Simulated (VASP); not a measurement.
Input of a VASP 6.6.1 run:

The input INCAR:

```
PREC = Accurate
ENCUT = 520
EDIFF = 1E-7
ISMEAR = 1
SIGMA = 0.1086
LREAL = F
LASPH = T
NELM = 150
ALGO = Normal
ISIF = 2
LWAVE = F
LCHARG = F
LMAXMIX = 4
LDAU = T
LDAUTYPE = 2
LDAUL = -1 -1 2 -1
LDAUU = 0 0 5 0
LDAUJ = 0 0 0 0
LDAUPRINT = 1
GGA = CA
NBANDS = 40
```

Contents of KPOINTS:

```
Automatic mesh
0
Gamma
  4 4 3
```

File POSCAR:

```
Na5FeSO2
1.0
    4.6250247100      0.0000000000      0.0000000000
    0.0000000000      4.6250247100      0.0000000000
    0.0000000000      0.0000000000      8.1033751300
Na S Fe O
5 1 1 2
Direct
    0.0000000000      0.0000000000      0.5000000000
    0.0000000000      0.5000000000      0.2558000000
    0.5000000000      0.0000000000      0.2558000000
    0.0000000000      0.5000000000      0.7442000000
    0.5000000000      0.0000000000      0.7442000000
    0.5000000000      0.5000000000      0.5000000000
    0.0000000000      0.0000000000      0.0000000000
    0.0000000000      0.0000000000      0.2187000000
    0.0000000000      0.0000000000      0.7813000000
```

Potentials or basis: VASP PAW LDA potentials, release 64 (Na_pv, S, Fe, O).

Run with:

```console
$ cat potpaw_LDA.64/Na_pv/POTCAR potpaw_LDA.64/S/POTCAR potpaw_LDA.64/Fe/POTCAR potpaw_LDA.64/O/POTCAR > POTCAR
$ mpirun -np 1 vasp_std > vasp.out
```

Question: Estimate the band gap on the k mesh.

Answer: None (metal or under the smearing width).

Question: Predict the pressure.

Answer: -4.4 GPa.

Question: Predict the largest force.

Answer: 1.199 eV/Å.

Eigenvalues of the final occupation matrices:
| site | spin | trace | eigenvalues |
| --- | --- | --- | --- |
| site 7 d | 1 | 3.25 | 0.34 0.34 0.75 0.91 0.91 |
| site 7 d | 2 | 3.25 | 0.34 0.34 0.75 0.91 0.91 |

Caveat: an odd number of electrons without spin polarisation forces a metal; a magnetic or distorted state may lie lower; the run has no spin polarisation; U without spin polarisation on a metal has little footing. Spin polarisation is off, so any magnetic state and its effect on volume and gap are missing.

Run time: the LDA+U single point behind this (9 atoms in its input) took 71 s of wall time on one MPI rank of Intel Xeon Platinum 8488C (Sapphire Rapids). The host was shared with other jobs.
